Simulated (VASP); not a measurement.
# GW on GaP, part 2 of 3

Wanted: how far GW moves the Kohn-Sham levels of GaP. The cell is of the zinc-blende type, one of the forms listed for this formula, which need not be the common one. The start is a cell from a database of measured crystal structures.

VASP 6.6.1, plane waves and PAW; the level of theory is named at each step.

So far, quasiparticle gap on the mesh (eV): step 3 (G0W0, ENCUTGW 100, bands in the sums 96) 2.09. Also gap on the k-mesh (eV): step 2 (empty bands) 1.65.

**4. Empty bands**

This step: PBE; plane waves and PAW (Ga_d_GW, P_GW) (VASP 6.6.1).

The empty bands are made again, for the run that follows.

INCAR

```
SYSTEM = GaP
PREC = Accurate
ENCUT = 430
ISMEAR = 0
SIGMA = 0.01
LREAL = .FALSE.
GGA = PE
NBANDS = 160
ALGO = Exact
NELM = 1
LWAVE = .TRUE.
LCHARG = .FALSE.
LOPTICS = .TRUE.
NEDOS = 1000
CSHIFT = 0.1
```

POSCAR

```
GaP
1.0
    0.0000000000      2.7252500000      2.7252500000
    2.7252500000      0.0000000000      2.7252500000
    2.7252500000      2.7252500000      0.0000000000
Ga P
1 1
Direct
    0.0000000000      0.0000000000      0.0000000000
    0.2500000000      0.2500000000      0.2500000000
```

KPOINTS

```
Automatic mesh
0
Gamma
6 6 6
0 0 0
```

The projector-augmented-wave data sets are Ga_d_GW and P_GW (PBE family, release 64).

Run with:

```bash
$ mpirun -np 8 vasp_std
```

Output:

```text
[banner, memory and clock lines left out]
running    8 mpi-ranks, on    1 nodes
[...]
[... a notice as in an earlier step ...]

 LDA part: xc-table for (Slater+PW92), standard interpolation
 found WAVECAR, reading the header
  number of bands has changed, file:    15 present:   160
  trying to continue reading WAVECAR, but it might fail
 POSCAR, INCAR and KPOINTS ok, starting setup
[...]
reading WAVECAR
 random initialization beyond band           15
 the WAVECAR file was read successfully
 initial charge from wavefunction
 entering main loop
       N       E                     dE             d eps       ncg     rms          rms(c)
DIA:   1    -0.908161938753E+01   -0.90816E+01    0.00000E+00     0   0.000E+00
   1 F= -.90816194E+01 E0= -.90816194E+01  d E =-.263283E-20
 writing wavefunctions
 optical routines
 imaginary and real dielectric function
 recalculating local potential from charge density
 direction            1
 direction            2
 direction            3
```

The job ended after 4.8 s (8 MPI ranks of Intel Xeon 6975P-C (Granite Rapids), shared host; peak memory 1.2 GiB).

OUTCAR, selected parts (step 4):

```text
  Total        0.6261626      0.6261626      0.6261626      0.0000000      0.0000000     -0.0000000
  in kB       24.7827046     24.7827046     24.7827046      0.0000000      0.0000000     -0.0000000
  external PRESSURE =      24.7827046 kB  Pullay stress =       0.0000000 kB

  FREE ENERGIE OF THE ION-ELECTRON SYSTEM (eV)
  ---------------------------------------------------
  free  energy   TOTEN  =        -9.0816193875 eV

  energy  without entropy=       -9.0816193875  energy(sigma->0) =       -9.08161939

[... 2 parts as in an earlier step ...]

[... 2 further parts left out ...]
[key lines of the parts left out:]
E-fermi :   4.4266
```

WAVECAR now holds 160 bands for 18 electrons.

**5. G0W0, ENCUTGW 140, bands in the sums 160**

This step: G0W0 on PBE; plane waves and PAW (Ga_d_GW, P_GW) (VASP 6.6.1).

ENCUTGW rises to 140 eV and the bands with it, to about the number of plane waves under that cutoff.

INCAR

```
SYSTEM = GaP
PREC = Accurate
ENCUT = 430
ISMEAR = 0
SIGMA = 0.01
LREAL = .FALSE.
GGA = PE
NBANDS = 160
ALGO = EVGW0
NELMGW = 1
ENCUTGW = 140
NOMEGA = 48
PRECFOCK = Fast
NBANDSGW = 24
LWAVE = .FALSE.
LCHARG = .FALSE.
```

POSCAR is that of step 4.

KPOINTS is that of step 4.

Run with:

```bash
$ mpirun -np 8 vasp_std
```

Output:

```text
[banner, memory and clock lines left out]
running    8 mpi-ranks, on    1 nodes
[...]
[... a notice as in an earlier step ...]

|                                                                             |
|           W    W    AA    RRRRR   N    N  II  N    N   GGGG   !!!           |
|           W    W   A  A   R    R  NN   N  II  NN   N  G    G  !!!           |
|           W    W  A    A  R    R  N N  N  II  N N  N  G       !!!           |
|           W WW W  AAAAAA  RRRRR   N  N N  II  N  N N  G  GGG   !            |
|           WW  WW  A    A  R   R   N   NN  II  N   NN  G    G                |
|           W    W  A    A  R    R  N    N  II  N    N   GGGG   !!!           |
|                                                                             |
|     The default for ENCUTGWSOFT is different in this version of VASP.       |
|     please manually set ENCUTGWSOFT =140 in the INCAR file.                 |
|                                                                             |

[...]
total number of BLAS operations       3005.67 Gflops
NQ=  12   -0.3333    0.3333    0.0000,
|.........|.........|.........|.........|.........|.........|.........|.........
 performed      17544000 updates of chi_q(r,r)
 total number of BLAS operations       3302.11 Gflops
NQ=  13    0.5000    0.5000    0.0000,
|.........|.........|.........|.........|.........|.........|.........|.........
 performed      18484000 updates of chi_q(r,r)
 total number of BLAS operations       3471.38 Gflops
NQ=  14    0.5000    0.3333    0.1667,
|.........|.........|.........|.........|.........|.........|.........|.........
 performed      20607000 updates of chi_q(r,r)
 total number of BLAS operations       3853.54 Gflops
NQ=  15   -0.3333    0.3333    0.1667,
|.........|.........|.........|.........|.........|.........|.........|.........
 performed      22607000 updates of chi_q(r,r)
 total number of BLAS operations       4242.95 Gflops
NQ=  16   -0.3333    0.5000    0.1667,
|.........|.........|.........|.........|.........|.........|.........|.........
 performed      24261000 updates of chi_q(r,r)
 total number of BLAS operations       4540.78 Gflops
 resolving degeneracies of screened two electron integrals

 calculate QP shifts <psi_nk| G(iteration)W_0 |psi_nk>: iteration 1
 entering main loop
[key lines of the parts left out:]
E-fermi :   5.1885
```

It took 1.8 min on 8 MPI ranks; peak memory 2.4 GiB.

Parts of OUTCAR (step 5):

```text
 QP shifts <psi_nk| G(iteration)W_0 |psi_nk>: iteration 1
 for sc-GW calculations column KS-energies equals QP-energies in previous step
 and V_xc(KS)=  KS-energies - (<T + V_ion + V_H > + <T+V_H+V_ion>^1  + <V_x>^1)
 k-point   1 :       0.0000    0.0000    0.0000
  band No.  KS-energies  QP-energies   sigma(KS)   V_xc(KS)     V^pw_x(r,r')   Z            occupation Imag(sigma)
    ...
      6      -8.1293      -8.6136     -12.1227     -11.3657     -18.6847       0.6397       2.0000       1.0111
      7       4.3650       3.7973     -13.3572     -12.6105     -14.3547       0.7604       2.0000       0.0421
      8       4.3650       3.7973     -13.3572     -12.6105     -14.3547       0.7604       2.0000       0.0421
      9       4.3650       3.7973     -13.3572     -12.6105     -14.3547       0.7604       2.0000       0.0421
     10       6.1861       6.5280     -11.1847     -11.6286      -7.1651       0.7703       0.0000      -0.0577
     11       8.2449       8.4360     -10.2400     -10.4894      -5.9230       0.7660       0.0000      -0.0699
     12       8.2449       8.4360     -10.2400     -10.4894      -5.9230       0.7660       0.0000      -0.0699
     13       8.2449       8.4360     -10.2400     -10.4894      -5.9230       0.7660       0.0000      -0.0699
    ...

[... 1 part as in an earlier step ...]

[... 2 further parts left out ...]
[key lines of the parts left out:]
E-fermi :   5.1885
```

The gap is now 2.162 eV, +77 meV against the GW run before. Spin-orbit coupling is left out.

**6. Empty bands**

This step: PBE; plane waves and PAW (Ga_d_GW, P_GW) (VASP 6.6.1).

The empty bands are made again, for the run that follows.

INCAR

```
SYSTEM = GaP
PREC = Accurate
ENCUT = 430
ISMEAR = 0
SIGMA = 0.01
LREAL = .FALSE.
GGA = PE
NBANDS = 224
ALGO = Exact
NELM = 1
LWAVE = .TRUE.
LCHARG = .FALSE.
LOPTICS = .TRUE.
NEDOS = 1000
CSHIFT = 0.1
```

POSCAR is that of step 5.

KPOINTS is that of step 5.

Run with:

```bash
$ mpirun -np 8 vasp_std
```

Output:

```text
[banner, memory and clock lines left out]
running    8 mpi-ranks, on    1 nodes
[...]
[... a notice as in an earlier step ...]

 LDA part: xc-table for (Slater+PW92), standard interpolation
 found WAVECAR, reading the header
  number of bands has changed, file:    15 present:   224
  trying to continue reading WAVECAR, but it might fail
 POSCAR, INCAR and KPOINTS ok, starting setup
[...]
reading WAVECAR
 random initialization beyond band           15
 the WAVECAR file was read successfully
 initial charge from wavefunction
 entering main loop
       N       E                     dE             d eps       ncg     rms          rms(c)
DIA:   1    -0.908161938761E+01   -0.90816E+01    0.00000E+00     0   0.000E+00
   1 F= -.90816194E+01 E0= -.90816194E+01  d E =-.246697E-97
 writing wavefunctions
 optical routines
 imaginary and real dielectric function
 recalculating local potential from charge density
 direction            1
 direction            2
 direction            3
```

Run time: 5 s. Hardware: 8 MPI ranks; peak memory 1.3 GiB.

Parts of OUTCAR (step 6):

```text
  Total        0.6261627      0.6261627      0.6261627      0.0000000     -0.0000000     -0.0000000
  in kB       24.7827048     24.7827048     24.7827048      0.0000000     -0.0000000     -0.0000000
  external PRESSURE =      24.7827048 kB  Pullay stress =       0.0000000 kB

[... 4 parts as in an earlier step ...]

[... 2 further parts left out ...]
[key lines of the parts left out:]
E-fermi :   4.5118
```

WAVECAR now holds 224 bands for 18 electrons.

**7. G0W0, ENCUTGW 180, bands in the sums 224**

This step: G0W0 on PBE; plane waves and PAW (Ga_d_GW, P_GW) (VASP 6.6.1).

ENCUTGW rises to 180 eV and the bands with it, to about the number of plane waves under that cutoff.

INCAR

```
SYSTEM = GaP
PREC = Accurate
ENCUT = 430
ISMEAR = 0
SIGMA = 0.01
LREAL = .FALSE.
GGA = PE
NBANDS = 224
ALGO = EVGW0
NELMGW = 1
ENCUTGW = 180
NOMEGA = 48
PRECFOCK = Fast
NBANDSGW = 24
LWAVE = .FALSE.
LCHARG = .FALSE.
```

POSCAR is that of step 6.

KPOINTS is that of step 6.

Run with:

```bash
$ mpirun -np 8 vasp_std
```

Output:

```text
[banner, memory and clock lines left out]
running    8 mpi-ranks, on    1 nodes
[...]
[... a notice as in an earlier step ...]

|                                                                             |
|           W    W    AA    RRRRR   N    N  II  N    N   GGGG   !!!           |
|           W    W   A  A   R    R  NN   N  II  NN   N  G    G  !!!           |
|           W    W  A    A  R    R  N N  N  II  N N  N  G       !!!           |
|           W WW W  AAAAAA  RRRRR   N  N N  II  N  N N  G  GGG   !            |
|           WW  WW  A    A  R   R   N   NN  II  N   NN  G    G                |
|           W    W  A    A  R    R  N    N  II  N    N   GGGG   !!!           |
|                                                                             |
|     The default for ENCUTGWSOFT is different in this version of VASP.       |
|     please manually set ENCUTGWSOFT =180 in the INCAR file.                 |
|                                                                             |

[...]
total number of BLAS operations       8856.16 Gflops
NQ=  12   -0.3333    0.3333    0.0000,
|.........|.........|.........|.........|.........|.........|.........|.........
 performed      24734000 updates of chi_q(r,r)
 total number of BLAS operations       9754.34 Gflops
NQ=  13    0.5000    0.5000    0.0000,
|.........|.........|.........|.........|.........|.........|.........|.........
 performed      26064000 updates of chi_q(r,r)
 total number of BLAS operations      10278.93 Gflops
NQ=  14    0.5000    0.3333    0.1667,
|.........|.........|.........|.........|.........|.........|.........|.........
 performed      29050000 updates of chi_q(r,r)
 total number of BLAS operations      11466.98 Gflops
NQ=  15   -0.3333    0.3333    0.1667,
|.........|.........|.........|.........|.........|.........|.........|.........
 performed      31864000 updates of chi_q(r,r)
 total number of BLAS operations      12556.67 Gflops
NQ=  16   -0.3333    0.5000    0.1667,
|.........|.........|.........|.........|.........|.........|.........|.........
 performed      34194000 updates of chi_q(r,r)
 total number of BLAS operations      13426.51 Gflops
 resolving degeneracies of screened two electron integrals

 calculate QP shifts <psi_nk| G(iteration)W_0 |psi_nk>: iteration 1
 entering main loop
[key lines of the parts left out:]
E-fermi :   5.1885
```

The job ended after 2.7 min (8 MPI ranks; peak memory 2.8 GiB).

OUTCAR, selected parts (step 7):

```text
 QP shifts <psi_nk| G(iteration)W_0 |psi_nk>: iteration 1
 for sc-GW calculations column KS-energies equals QP-energies in previous step
 and V_xc(KS)=  KS-energies - (<T + V_ion + V_H > + <T+V_H+V_ion>^1  + <V_x>^1)
 k-point   1 :       0.0000    0.0000    0.0000
  band No.  KS-energies  QP-energies   sigma(KS)   V_xc(KS)     V^pw_x(r,r')   Z            occupation Imag(sigma)
    ...
      6      -8.1293      -8.6705     -12.2130     -11.3657     -18.6847       0.6387       2.0000       0.9433
      7       4.3650       3.7253     -13.4517     -12.6105     -14.3547       0.7606       2.0000       0.0107
      8       4.3650       3.7253     -13.4517     -12.6105     -14.3547       0.7606       2.0000       0.0107
      9       4.3650       3.7253     -13.4517     -12.6105     -14.3547       0.7606       2.0000       0.0107
     10       6.1861       6.4439     -11.2939     -11.6286      -7.1651       0.7703       0.0000      -0.1122
     11       8.2449       8.3864     -10.3045     -10.4894      -5.9230       0.7652       0.0000      -0.0975
     12       8.2449       8.3864     -10.3045     -10.4894      -5.9230       0.7652       0.0000      -0.0975
     13       8.2449       8.3864     -10.3045     -10.4894      -5.9230       0.7652       0.0000      -0.0975
    ...

[... 1 part as in an earlier step ...]

[... 2 further parts left out ...]
[key lines of the parts left out:]
E-fermi :   5.1885
```

The gap is now 2.206 eV, +44 meV against the GW run before. Spin-orbit coupling is left out.

**8. Empty bands**

This step: PBE; plane waves and PAW (Ga_d_GW, P_GW) (VASP 6.6.1).

The empty bands are made again, for the run that follows.

INCAR

```
SYSTEM = GaP
PREC = Accurate
ENCUT = 430
ISMEAR = 0
SIGMA = 0.01
LREAL = .FALSE.
GGA = PE
NBANDS = 304
ALGO = Exact
NELM = 1
LWAVE = .TRUE.
LCHARG = .FALSE.
LOPTICS = .TRUE.
NEDOS = 1000
CSHIFT = 0.1
```

POSCAR is that of step 7.

KPOINTS is that of step 7.

Run with:

```bash
$ mpirun -np 8 vasp_std
```

Output:

```text
[banner, memory and clock lines left out]
running    8 mpi-ranks, on    1 nodes
[...]
[... a notice as in an earlier step ...]

 LDA part: xc-table for (Slater+PW92), standard interpolation
 found WAVECAR, reading the header
  number of bands has changed, file:    15 present:   304
  trying to continue reading WAVECAR, but it might fail
 POSCAR, INCAR and KPOINTS ok, starting setup
[...]
reading WAVECAR
 random initialization beyond band           15
 the WAVECAR file was read successfully
 initial charge from wavefunction
 entering main loop
       N       E                     dE             d eps       ncg     rms          rms(c)
[... 1 cycle as in an earlier step ...]
   1 F= -.90816194E+01 E0= -.90816194E+01  d E =-.162249E-24
 writing wavefunctions
 optical routines
 imaginary and real dielectric function
 recalculating local potential from charge density
 direction            1
 direction            2
 direction            3
```

Run time: 5 s. Hardware: 8 MPI ranks; peak memory 1.3 GiB.

OUTCAR, selected parts (step 8):

```text
  Total        0.6261627      0.6261627      0.6261627      0.0000000      0.0000000     -0.0000000
  in kB       24.7827047     24.7827047     24.7827047      0.0000000      0.0000000     -0.0000000
  external PRESSURE =      24.7827047 kB  Pullay stress =       0.0000000 kB

 POSITION                                       TOTAL-FORCE (eV/Angst)
 -----------------------------------------------------------------------------------
      0.00000      0.00000      0.00000         0.000000     -0.000000      0.000000
      1.36262      1.36262      1.36262        -0.000000      0.000000     -0.000000
 -----------------------------------------------------------------------------------
    total drift:                                0.000011      0.000011      0.000011

[... 3 parts as in an earlier step ...]

[... 2 further parts left out ...]
[key lines of the parts left out:]
E-fermi :   4.4340
```

WAVECAR now holds 304 bands for 18 electrons.

**9. G0W0, ENCUTGW 220, bands in the sums 304**

This step: G0W0 on PBE; plane waves and PAW (Ga_d_GW, P_GW) (VASP 6.6.1).

ENCUTGW rises to 220 eV and the bands with it, to about the number of plane waves under that cutoff.

INCAR

```
SYSTEM = GaP
PREC = Accurate
ENCUT = 430
ISMEAR = 0
SIGMA = 0.01
LREAL = .FALSE.
GGA = PE
NBANDS = 304
ALGO = EVGW0
NELMGW = 1
ENCUTGW = 220
NOMEGA = 48
PRECFOCK = Fast
NBANDSGW = 24
LWAVE = .FALSE.
LCHARG = .FALSE.
```

POSCAR is that of step 8.

KPOINTS is that of step 8.

Run with:

```bash
$ mpirun -np 8 vasp_std
```

Output:

```text
[banner, memory and clock lines left out]
running    8 mpi-ranks, on    1 nodes
[...]
[... a notice as in an earlier step ...]

|                                                                             |
|           W    W    AA    RRRRR   N    N  II  N    N   GGGG   !!!           |
|           W    W   A  A   R    R  NN   N  II  NN   N  G    G  !!!           |
|           W    W  A    A  R    R  N N  N  II  N N  N  G       !!!           |
|           W WW W  AAAAAA  RRRRR   N  N N  II  N  N N  G  GGG   !            |
|           WW  WW  A    A  R   R   N   NN  II  N   NN  G    G                |
|           W    W  A    A  R    R  N    N  II  N    N   GGGG   !!!           |
|                                                                             |
|     The default for ENCUTGWSOFT is different in this version of VASP.       |
|     please manually set ENCUTGWSOFT =220 in the INCAR file.                 |
|                                                                             |

[...]
total number of BLAS operations      22425.36 Gflops
NQ=  12   -0.3333    0.3333    0.0000,
|.........|.........|.........|.........|.........|.........|.........|.........
 performed      33718000 updates of chi_q(r,r)
 total number of BLAS operations      24464.76 Gflops
NQ=  13    0.5000    0.5000    0.0000,
|.........|.........|.........|.........|.........|.........|.........|.........
 performed      35536000 updates of chi_q(r,r)
 total number of BLAS operations      25791.38 Gflops
NQ=  14    0.5000    0.3333    0.1667,
|.........|.........|.........|.........|.........|.........|.........|.........
 performed      39601000 updates of chi_q(r,r)
 total number of BLAS operations      28816.82 Gflops
NQ=  15   -0.3333    0.3333    0.1667,
|.........|.........|.........|.........|.........|.........|.........|.........
 performed      43432000 updates of chi_q(r,r)
 total number of BLAS operations      31466.52 Gflops
NQ=  16   -0.3333    0.5000    0.1667,
|.........|.........|.........|.........|.........|.........|.........|.........
 performed      46607000 updates of chi_q(r,r)
 total number of BLAS operations      33662.17 Gflops
 resolving degeneracies of screened two electron integrals

 calculate QP shifts <psi_nk| G(iteration)W_0 |psi_nk>: iteration 1
 entering main loop
[key lines of the parts left out:]
E-fermi :   5.1885
```

Run time: 4.2 min. Hardware: 8 MPI ranks; peak memory 3.5 GiB.

Parts of OUTCAR (step 9):

```text
 QP shifts <psi_nk| G(iteration)W_0 |psi_nk>: iteration 1
 for sc-GW calculations column KS-energies equals QP-energies in previous step
 and V_xc(KS)=  KS-energies - (<T + V_ion + V_H > + <T+V_H+V_ion>^1  + <V_x>^1)
 k-point   1 :       0.0000    0.0000    0.0000
  band No.  KS-energies  QP-energies   sigma(KS)   V_xc(KS)     V^pw_x(r,r')   Z            occupation Imag(sigma)
    ...
      6      -8.1293      -8.7035     -12.2652     -11.3657     -18.6847       0.6384       2.0000       0.9328
      7       4.3650       3.6779     -13.5129     -12.6105     -14.3547       0.7615       2.0000      -0.0241
      8       4.3650       3.6779     -13.5129     -12.6105     -14.3547       0.7615       2.0000      -0.0241
      9       4.3650       3.6779     -13.5129     -12.6105     -14.3547       0.7615       2.0000      -0.0241
     10       6.1861       6.3925     -11.3605     -11.6286      -7.1651       0.7701       0.0000      -0.1144
     11       8.2449       8.3508     -10.3509     -10.4894      -5.9230       0.7646       0.0000      -0.1270
     12       8.2449       8.3508     -10.3509     -10.4894      -5.9230       0.7646       0.0000      -0.1270
     13       8.2449       8.3508     -10.3509     -10.4894      -5.9230       0.7646       0.0000      -0.1270
    ...

[... 1 part as in an earlier step ...]

[... 2 further parts left out ...]
[key lines of the parts left out:]
E-fermi :   5.1885
```

The gap is now 2.233 eV, +27 meV against the GW run before. Spin-orbit coupling is left out.

(Continued in part 3 of 3.)

[Lines on the potential files, build, host, timing and source positions are cut from VASP's logs without a mark.]

[Logs are printed without paths, hosts, clocks, repeated set-up lines and the standing remarks that a program may print on its own settings, such as how far it seeks lower states.]

[Hosts, paths, dates, database ids (printed as entryN), source tags and the programs' standing remarks are cut or masked in the printed files.]

[Pressures printed for these runs are not shown converged in the cutoff: they can be off by several GPa and have the wrong sign.]

[In band tables of VASP the shares of atoms and orbitals are scaled to a sum of 1 inside the atoms' spheres.]
